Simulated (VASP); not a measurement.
Method: PBEsol GGA, VASP's PBE PAW potentials (set 64) (plane waves; VASP).

VASP input:

POSCAR:
```
Cs
3.0019720
 -1.0000001113   1.0000001113   1.0000001113
  1.0000001113  -1.0000001113   1.0000001113
  1.0000001113   1.0000001113  -1.0000001113
Cs
1
Cart
  0.0000000000   0.0000000000   0.0000000000
```

### KPOINTS
```
k-points along high-symmetry lines
15
Line-mode
Reciprocal
  0.000000   0.000000   0.000000 ! GAMMA
  0.500000  -0.500000   0.500000 ! H

  0.500000  -0.500000   0.500000 ! H
 -0.000000   0.000000   0.500000 ! N

 -0.000000   0.000000   0.500000 ! N
  0.000000   0.000000   0.000000 ! GAMMA

  0.000000   0.000000   0.000000 ! GAMMA
  0.250000   0.250000   0.250000 ! P

  0.250000   0.250000   0.250000 ! P
  0.500000  -0.500000   0.500000 ! H

  0.250000   0.250000   0.250000 ! P
 -0.000000   0.000000   0.500000 ! N
```

### INCAR
```
! general
SYSTEM =Cs
PREC   =Accurate
ENCUT  =400
LREAL  =.False.
LASPH  =.True.
ICHARG =11

! electronic loop
EDIFF  =1E-7
NELM   =100
ALGO   =Normal
LMAXMIX=4

! smearing
ISMEAR =0
SIGMA  =0.05

! functional
GGA    =PS

! output
LWAVE  =.False.
LCHARG =.False.
LORBIT =11
```

POTCAR, in this order: Cs_sv (PBE.64 set). Program: vasp_std. Read from the step before: CHGCAR.

Output

File OSZICAR:
```
       N       E                     dE             d eps       ncg     rms          rms(c)
DAV:   1     0.488804507678E+02    0.48880E+02   -0.26649E+03  1440   0.648E+02
DAV:   2     0.256656247465E+01   -0.46314E+02   -0.45122E+02  1904   0.115E+02
DAV:   3    -0.109056922284E+01   -0.36571E+01   -0.36568E+01  1576   0.405E+01
DAV:   4    -0.112936289858E+01   -0.38794E-01   -0.38792E-01  2608   0.482E+00
DAV:   5    -0.112940645868E+01   -0.43560E-04   -0.43560E-04  1880   0.916E-02
DAV:   6    -0.112940648405E+01   -0.25364E-07   -0.25443E-07  2600   0.275E-03
   1 F= -.11294065E+01 E0= -.11289966E+01  d E =-.819850E-03
```

File OUTCAR:
```
 val. band max:        0.6759044795   @ k =   0.3214  -0.3214   0.3214

 cond. band min:       0.7330474577   @ k =   0.0893   0.0893   0.4107



 k-point     1 :       0.0000    0.0000    0.0000
  band No.  band energies     occupation
      1     -23.2860      2.00000
      2      -9.9960      2.00000
      3      -9.9960      2.00000
      4      -9.9960      2.00000
      5      -1.2218      2.00000
      6       3.0597      0.00000
      7       3.0597      0.00000
      8       3.0597      0.00000

 k-point     2 :       0.0357   -0.0357    0.0357
  band No.  band energies     occupation
      1     -23.2858      2.00000
      2      -9.9991      2.00000
      3      -9.9975      2.00000
      4      -9.9975      2.00000
      5      -1.1915      2.00000
      6       3.0384      0.00000
      7       3.0384      0.00000
      8       3.0766      0.00000

 k-point     3 :       0.0714   -0.0714    0.0714
  band No.  band energies     occupation
      1     -23.2851      2.00000
      2     -10.0078      2.00000
      3     -10.0017      2.00000
      4     -10.0017      2.00000
      5      -1.1015      2.00000
      6       2.9828      0.00000
      7       2.9828      0.00000
      8       3.1272      0.00000

 k-point     4 :       0.1071   -0.1071    0.1071
  band No.  band energies     occupation
      1     -23.2841      2.00000
      2     -10.0211      2.00000
      3     -10.0085      2.00000
      4     -10.0085      2.00000
      5      -0.9548      2.00000
      6       2.9125      0.00000
      7       2.9125      0.00000
      8       3.2110      0.00000

 k-point     5 :       0.1429   -0.1429    0.1429
  band No.  band energies     occupation
      1     -23.2827      2.00000
      2     -10.0373      2.00000
      3     -10.0177      2.00000
      4     -10.0177      2.00000
      5      -0.7564      2.00000
      6       2.8474      0.00000
      7       2.8477      0.00000
      8       2.9680      0.00000
...
```

The density is held fixed in this step, so its total energy and stress have no physical meaning. Unless said otherwise, spin-orbit coupling is left out, though it shifts the bands of the heavy elements here.

The crystal is Cs in the bcc structure, a metal: the "val. band max" and "cond. band min" lines give only the highest filled and lowest empty states among the sampled k-points, and their spacing is no band gap. It was relaxed first.
